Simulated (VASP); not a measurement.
Computed with PBEsol GGA, VASP's PBE PAW potentials (set 64) (plane waves; VASP).

VASP input:

**INCAR**
```
! general
SYSTEM =MgSe(110) slab
PREC   =Normal
ENCUT  =400
LREAL  =.FALSE.
LASPH  =.TRUE.

! electronic loop
EDIFF  =1E-5
NELM   =100
NELMIN =4
ALGO   =Normal
LMAXMIX=4

! smearing
ISMEAR =0
SIGMA  =0.05

! functional
GGA    =PS

! ions
IBRION =2
NSW    =50
ISIF   =2
EDIFFG =-0.03

! output
LWAVE  =.TRUE.
LCHARG =.FALSE.

! other
LDIPOL =.TRUE.
IDIPOL =3
DIPOL  =0.5 0.5 0.5
```

File POSCAR:
```
MgSe(110) slab
1
    3.8524236737     0.0000000000    -0.0000000000
    0.0000000000     5.4481498430     0.0000000000
   -0.0000000000    -0.0000000000    26.5247156448
Mg Se
6 6
Direct
  0.0000000000   0.0000000000   0.3184510000
  0.5000000000   0.5000000000   0.3910710000
  0.0000000000   0.0000000000   0.4636900000
  0.5000000000   0.5000000000   0.5363100000
  0.0000000000   0.0000000000   0.6089290000
  0.5000000000   0.5000000000   0.6815490000
  0.5000000000   0.0000000000   0.3910710000
  0.0000000000   0.5000000000   0.3184510000
  0.5000000000   0.0000000000   0.5363100000
  0.0000000000   0.5000000000   0.4636900000
  0.5000000000   0.0000000000   0.6815490000
  0.0000000000   0.5000000000   0.6089290000
```

KPOINTS:
```
Automatic mesh
0
Gamma
5 4 1
0 0 0
```

POTCAR, in this order: Mg Se (PBE.64 set). Program: vasp_std.

The run wrote:

File OUTCAR:
```
 ion  position               nearest neighbor table
   1  0.000  0.000  0.318-   8 2.72   8 2.72   7 2.72   7 2.72
   2  0.500  0.500  0.391-  10 2.72  10 2.72   7 2.72   7 2.72   8 2.72   8 2.72
   3  0.000  0.000  0.464-   7 2.72   7 2.72  10 2.72  10 2.72   9 2.72   9 2.72
   4  0.500  0.500  0.536-  12 2.72  12 2.72   9 2.72   9 2.72  10 2.72  10 2.72
   5  0.000  0.000  0.609-   9 2.72   9 2.72  12 2.72  12 2.72  11 2.72  11 2.72
   6  0.500  0.500  0.682-  11 2.72  11 2.72  12 2.72  12 2.72
   7  0.500  0.000  0.391-   3 2.72   3 2.72   2 2.72   2 2.72   1 2.72   1 2.72
   8  0.000  0.500  0.318-   1 2.72   1 2.72   2 2.72   2 2.72
   9  0.500  0.000  0.536-   5 2.72   5 2.72   4 2.72   4 2.72   3 2.72   3 2.72
  10  0.000  0.500  0.464-   2 2.72   2 2.72   3 2.72   3 2.72   4 2.72   4 2.72
  11  0.500  0.000  0.682-   6 2.72   6 2.72   5 2.72   5 2.72
  12  0.000  0.500  0.609-   4 2.72   4 2.72   5 2.72   5 2.72   6 2.72   6 2.72
  LATTYP: Found a simple orthorhombic cell.
 ALAT       =     3.8524236737
 B/A-ratio  =     1.4142135716
 C/A-ratio  =     6.8852021199
 Subroutine PRICEL returns:
 Original cell was already a primitive cell.
 Subroutine GETGRP returns: Found  8 space group operations
The static configuration has the point symmetry C_2v.
 The point group associated with its full space group is D_2h.
The dynamic configuration has the point symmetry C_2v.
 Subroutine INISYM returns: Found  8 space group operations
 Subroutine IBZKPT returns following result:
 Found      9 irreducible k-points:

 Following reciprocal coordinates:
            Coordinates               Weight
  0.000000  0.000000  0.000000      1.000000
  0.200000  0.000000  0.000000      2.000000
  0.400000  0.000000  0.000000      2.000000
  0.000000  0.250000  0.000000      2.000000
  0.200000  0.250000  0.000000      4.000000
  0.400000  0.250000  0.000000      4.000000
  0.000000  0.500000  0.000000      1.000000
  0.200000  0.500000  0.000000      2.000000
  0.400000  0.500000  0.000000      2.000000
   k-points           NKPTS =      9   k-points in BZ     NKDIM =      9   number of bands    NBANDS=     31
   number of dos      NEDOS =    301   number of ions     NIONS =     12
   total plane-waves  NPLWV =  78400
   dimension x,y,z NGX =    20 NGY =   28 NGZ =  140
   dimension x,y,z NGXF=    40 NGYF=   56 NGZF=  280
   ions per type =               6   6
   PREC   = normal    normal or accurate (medium, high low for compatibility)
   ISTART =      0    job   : 0-new  1-cont  2-samecut
   ICHARG =      2    charge: 1-file 2-atom 10-const
   ISPIN  =      1    spin polarized calculation?
   LNONCOLLINEAR =      F non collinear calculations
   LSORBIT =      F    spin-orbit coupling
   INIWAV =      1    electr: 0-lowe 1-rand  2-diag
   ENCUT  =  400.0 eV  29.40 Ry    5.42 a.u.   6.28  8.88 43.26*2*pi/ulx,y,z
   NELM   =    100;   NELMIN=  4; NELMDL= -5     # of ELM steps
   EDIFF  = 0.1E-04   stopping-criterion for ELM
   LREAL  =      F    real-space projection
   NLSPLINE    = F    spline interpolate recip. space projectors
   LMAXMIX     =    4 max onsite mixed and CHGCAR
   VOSKOWN=      0    Vosko Wilk Nusair interpolation
   EDIFFG = -.3E-01   stopping-criterion for IOM
   NSW    =     50    number of steps for IOM
   NBLOCK =      1;   KBLOCK =     50    inner block; outer block
   IBRION =      2    ionic relax: 0-MD 1-quasi-New 2-CG
   NFREE  =      1    steps in history (QN), initial steepest desc. (CG)
   ISIF   =      2    stress and relaxation
   ISYM   =      2    0-nonsym 1-usesym 2-fastsym
   TEIN   =    0.0    initial temperature
   TEBEG  =    0.0;   TEEND  =   0.0 temperature during run
   SMASS  =  -3.00    Nose mass-parameter (am)
   PSTRESS=    0.0 pullay stress
   NELECT =      48.0000    total number of electrons
   EFERMI =   0.00;   METHOD = LEGACY
   ISMEAR =     0;   SIGMA  =   0.05  broadening in eV -4-tet -1-fermi 0-gaus
   IALGO  =     38    algorithm
   LDIAG  =      T    sub-space diagonalisation (order eigenvalues)
   IMIX   =      4    mixing-type and parameters
...
```

**OSZICAR**
```
...
       N       E                     dE             d eps       ncg     rms          rms(c)
DAV:   1    -0.462997000620E+02   -0.88114E-01   -0.13595E+01   558   0.153E+01    0.181E+00
DAV:   2    -0.463663254543E+02   -0.66625E-01   -0.82697E-01   677   0.366E+00    0.579E-01
DAV:   3    -0.463631135577E+02    0.32119E-02   -0.20948E-02   687   0.673E-01    0.432E-01
DAV:   4    -0.463628978677E+02    0.21569E-03   -0.90173E-03   628   0.403E-01    0.168E-01
DAV:   5    -0.463636448084E+02   -0.74694E-03   -0.20535E-03   693   0.189E-01    0.731E-02
DAV:   6    -0.463639220064E+02   -0.27720E-03   -0.28035E-04   688   0.725E-02    0.456E-02
DAV:   7    -0.463641683818E+02   -0.24638E-03   -0.41483E-04   651   0.856E-02    0.204E-02
DAV:   8    -0.463642443935E+02   -0.76012E-04   -0.71496E-05   656   0.392E-02    0.167E-02
DAV:   9    -0.463643561531E+02   -0.11176E-03   -0.63872E-05   614   0.332E-02    0.134E-02
DAV:  10    -0.463644599465E+02   -0.10379E-03   -0.40650E-05   563   0.285E-02    0.437E-03
DAV:  11    -0.463645144821E+02   -0.54536E-04   -0.10791E-05   472   0.114E-02    0.396E-03
DAV:  12    -0.463645608450E+02   -0.46363E-04   -0.56429E-06   445   0.681E-03    0.242E-03
DAV:  13    -0.463646019847E+02   -0.41140E-04   -0.79739E-06   466   0.663E-03    0.128E-03
DAV:  14    -0.463646139518E+02   -0.11967E-04   -0.28181E-06   433   0.528E-03    0.126E-03
DAV:  15    -0.463646166133E+02   -0.26615E-05   -0.10702E-06   440   0.330E-03
   3 F= -.46364617E+02 E0= -.46364617E+02  d E =-.275634E+00
       N       E                     dE             d eps       ncg     rms          rms(c)
DAV:   1    -0.463652929506E+02   -0.67900E-03   -0.10370E-01   572   0.135E+00    0.138E-01
DAV:   2    -0.463657842299E+02   -0.49128E-03   -0.61734E-03   677   0.318E-01    0.484E-02
DAV:   3    -0.463657540064E+02    0.30224E-04   -0.13890E-04   708   0.560E-02    0.346E-02
DAV:   4    -0.463657474187E+02    0.65876E-05   -0.73852E-05   677   0.366E-02
   4 F= -.46365747E+02 E0= -.46365747E+02  d E =-.276765E+00
       N       E                     dE             d eps       ncg     rms          rms(c)
DAV:   1    -0.463965139094E+02   -0.30760E-01   -0.11370E+00   558   0.452E+00    0.388E-01
DAV:   2    -0.464008099001E+02   -0.42960E-02   -0.63483E-02   649   0.101E+00    0.170E-01
DAV:   3    -0.464006431411E+02    0.16676E-03   -0.24605E-03   717   0.223E-01    0.137E-01
DAV:   4    -0.464005479078E+02    0.95233E-04   -0.22118E-04   678   0.723E-02    0.801E-02
DAV:   5    -0.464005000392E+02    0.47869E-04   -0.20786E-04   656   0.811E-02    0.228E-02
DAV:   6    -0.464005035762E+02   -0.35370E-05   -0.10207E-04   716   0.400E-02    0.130E-02
DAV:   7    -0.464005064993E+02   -0.29231E-05   -0.12953E-05   398   0.146E-02
   5 F= -.46400506E+02 E0= -.46400506E+02  d E =-.347591E-01
       N       E                     dE             d eps       ncg     rms          rms(c)
DAV:   1    -0.464094162636E+02   -0.89127E-02   -0.74273E+00   558   0.116E+01    0.104E+00
DAV:   2    -0.464388040829E+02   -0.29388E-01   -0.42477E-01   656   0.261E+00    0.451E-01
DAV:   3    -0.464377551374E+02    0.10489E-02   -0.16178E-02   726   0.577E-01    0.364E-01
DAV:   4    -0.464371856186E+02    0.56952E-03   -0.14722E-03   663   0.185E-01    0.213E-01
DAV:   5    -0.464369546387E+02    0.23098E-03   -0.13258E-03   663   0.205E-01    0.587E-02
DAV:   6    -0.464369875038E+02   -0.32865E-04   -0.65486E-04   725   0.102E-01    0.361E-02
DAV:   7    -0.464370163547E+02   -0.28851E-04   -0.13615E-04   651   0.444E-02    0.169E-02
DAV:   8    -0.464370348410E+02   -0.18486E-04   -0.21346E-05   503   0.186E-02    0.104E-02
DAV:   9    -0.464370714920E+02   -0.36651E-04   -0.12217E-05   461   0.140E-02    0.340E-03
DAV:  10    -0.464370927017E+02   -0.21210E-04   -0.50681E-06   434   0.834E-03    0.260E-03
DAV:  11    -0.464371186877E+02   -0.25986E-04   -0.56251E-06   437   0.633E-03    0.159E-03
DAV:  12    -0.464371282548E+02   -0.95670E-05   -0.19867E-06   440   0.334E-03
   6 F= -.46437128E+02 E0= -.46437128E+02  d E =-.713808E-01
       N       E                     dE             d eps       ncg     rms          rms(c)
DAV:   1    -0.464568004481E+02   -0.19682E-01   -0.17536E+00   558   0.568E+00    0.488E-01
DAV:   2    -0.464652065045E+02   -0.84061E-02   -0.96893E-02   663   0.127E+00    0.226E-01
DAV:   3    -0.464649396501E+02    0.26685E-03   -0.15536E-03   725   0.188E-01    0.174E-01
DAV:   4    -0.464646847888E+02    0.25486E-03   -0.63619E-04   649   0.113E-01    0.785E-02
DAV:   5    -0.464646659585E+02    0.18830E-04   -0.32378E-04   710   0.716E-02    0.153E-02
DAV:   6    -0.464646766618E+02   -0.10703E-04   -0.44926E-05   641   0.283E-02    0.122E-02
DAV:   7    -0.464646863573E+02   -0.96955E-05   -0.65976E-06   412   0.102E-02
   7 F= -.46464686E+02 E0= -.46464686E+02  d E =-.275581E-01
       N       E                     dE             d eps       ncg     rms          rms(c)
DAV:   1    -0.464326133896E+02    0.32063E-01   -0.13713E+01   558   0.159E+01    0.144E+00
DAV:   2    -0.465005648130E+02   -0.67951E-01   -0.77905E-01   656   0.359E+00    0.668E-01
DAV:   3    -0.464982994961E+02    0.22653E-02   -0.12297E-02   710   0.534E-01    0.511E-01
DAV:   4    -0.464965702365E+02    0.17293E-02   -0.54839E-03   642   0.327E-01    0.225E-01
DAV:   5    -0.464967169351E+02   -0.14670E-03   -0.24321E-03   717   0.196E-01    0.423E-02
DAV:   6    -0.464968148331E+02   -0.97898E-04   -0.21808E-04   635   0.614E-02    0.364E-02
DAV:   7    -0.464969156355E+02   -0.10080E-03   -0.60477E-05   635   0.273E-02    0.220E-02
DAV:   8    -0.464970794177E+02   -0.16378E-03   -0.54952E-05   566   0.286E-02    0.560E-03
DAV:   9    -0.464971763977E+02   -0.96980E-04   -0.19167E-05   513   0.160E-02    0.665E-03
DAV:  10    -0.464972542678E+02   -0.77870E-04   -0.11223E-05   474   0.969E-03    0.431E-03
DAV:  11    -0.464973069599E+02   -0.52692E-04   -0.89717E-06   474   0.799E-03    0.239E-03
DAV:  12    -0.464973283925E+02   -0.21433E-04   -0.28859E-06   434   0.449E-03    0.173E-03
DAV:  13    -0.464973391420E+02   -0.10749E-04   -0.20549E-06   419   0.345E-03    0.126E-03
DAV:  14    -0.464973421190E+02   -0.29770E-05   -0.88116E-07   426   0.200E-03
   8 F= -.46497342E+02 E0= -.46497342E+02  d E =-.602139E-01
       N       E                     dE             d eps       ncg     rms          rms(c)
DAV:   1    -0.465021302031E+02   -0.47911E-02   -0.72270E-02   572   0.128E+00    0.101E-01
DAV:   2    -0.465024125028E+02   -0.28230E-03   -0.43655E-03   692   0.273E-01    0.582E-02
DAV:   3    -0.465024034063E+02    0.90966E-05   -0.11602E-04   700   0.496E-02    0.414E-02
DAV:   4    -0.465023916766E+02    0.11730E-04   -0.48376E-05   645   0.272E-02    0.174E-02
DAV:   5    -0.465023910019E+02    0.67475E-06   -0.13113E-05   440   0.161E-02
   9 F= -.46502391E+02 E0= -.46502391E+02  d E =-.504888E-02
       N       E                     dE             d eps       ncg     rms          rms(c)
DAV:   1    -0.465035905885E+02   -0.11989E-02   -0.56870E-02   558   0.113E+00    0.936E-02
DAV:   2    -0.465038202095E+02   -0.22962E-03   -0.35860E-03   685   0.246E-01    0.507E-02
DAV:   3    -0.465038128697E+02    0.73398E-05   -0.96291E-05   693   0.452E-02    0.354E-02
DAV:   4    -0.465038033753E+02    0.94943E-05   -0.34674E-05   567   0.233E-02
  10 F= -.46503803E+02 E0= -.46503803E+02  d E =-.646126E-02
       N       E                     dE             d eps       ncg     rms          rms(c)
DAV:   1    -0.465038802794E+02   -0.67410E-04   -0.40564E-02   558   0.825E-01    0.750E-02
DAV:   2    -0.465040306423E+02   -0.15036E-03   -0.22251E-03   649   0.193E-01    0.288E-02
DAV:   3    -0.465040150332E+02    0.15609E-04   -0.66114E-05   678   0.423E-02    0.241E-02
DAV:   4    -0.465040125715E+02    0.24617E-05   -0.18713E-05   455   0.214E-02
  11 F= -.46504013E+02 E0= -.46504013E+02  d E =-.209196E-03
```

OUTCAR:
```
------------------------ aborting loop because EDIFF is reached ----------------------------------------
  FORCE on cell =-STRESS in cart. coord.  units (eV):
  Direction    XX          YY          ZZ          XY          YZ          ZX
  --------------------------------------------------------------------------------------
  Total        3.9452849     -7.7721349      0.1998203      0.0000000      0.0000000      0.0000000
  in kB       11.3541632    -22.3674816      0.5750642      0.0000000      0.0000000      0.0000000
  external PRESSURE =      -3.4794181 kB  Pullay stress =       0.0000000 kB
  volume of cell :      556.72
      direct lattice vectors                 reciprocal lattice vectors
     3.852423674  0.000000000  0.000000000     0.259576849  0.000000000  0.000000000
     0.000000000  5.448149843  0.000000000     0.000000000  0.183548549  0.000000000
     0.000000000  0.000000000 26.524715645     0.000000000  0.000000000  0.037700687
 POSITION                                       TOTAL-FORCE (eV/Angst)
 -----------------------------------------------------------------------------------
      0.00000      0.00000      8.75455         0.000000      0.000000     -0.013255
      1.92621      2.72407     10.12368         0.000000      0.000000     -0.007904
      0.00000      0.00000     12.46408         0.000000      0.000000     -0.005847
      1.92621      2.72407     14.06064         0.000000      0.000000      0.005847
      0.00000      0.00000     16.40103         0.000000      0.000000      0.007904
      1.92621      2.72407     17.77016         0.000000      0.000000      0.013255
      1.92621      0.00000     10.44053         0.000000      0.000000     -0.004401
      0.00000      2.72407      8.33727         0.000000      0.000000     -0.004194
      1.92621      0.00000     14.28863         0.000000      0.000000      0.003896
      0.00000      2.72407     12.23608         0.000000      0.000000     -0.003896
      1.92621      0.00000     18.18745         0.000000      0.000000      0.004194
      0.00000      2.72407     16.08419         0.000000      0.000000      0.004401
 -----------------------------------------------------------------------------------
    total drift:                               -0.000000     -0.000000      0.000000
  FREE ENERGIE OF THE ION-ELECTRON SYSTEM (eV)
  ---------------------------------------------------
  free  energy   TOTEN  =       -46.5040125715 eV

  energy  without entropy=      -46.5040125715  energy(sigma->0) =      -46.50401257

 reached required accuracy - stopping structural energy minimisation
```
(Selected blocks of OUTCAR.)

### CONTCAR
```
MgSe(110) slab
   1.00000000000000
     3.8524236737000002    0.0000000000000000    0.0000000000000000
     0.0000000000000000    5.4481498430000004    0.0000000000000000
     0.0000000000000000    0.0000000000000000   26.5247156448000005
  Mg              Se
     6     6
Direct
     0.0000000000000000    0.0000000000000000    0.3300525775253000
     0.5000000000000000    0.5000000000000000    0.3816697476683271
     0.0000000000000000    0.0000000000000000    0.4699042461476785
     0.5000000000000000    0.5000000000000000    0.5300957538523218
     0.0000000000000000    0.0000000000000000    0.6183302523316729
     0.5000000000000000    0.5000000000000000    0.6699474224746998
     0.5000000000000000    0.0000000000000000    0.3936151754802707
     0.0000000000000000    0.5000000000000000    0.3143207969854093
     0.5000000000000000    0.0000000000000000    0.5386912403661926
     0.0000000000000000    0.5000000000000000    0.4613087596338071
     0.5000000000000000    0.0000000000000000    0.6856792030145907
     0.0000000000000000    0.5000000000000000    0.6063848245197291
```

The cell is a thin slab with vacuum, built from MgSe (rock salt): (110) face.
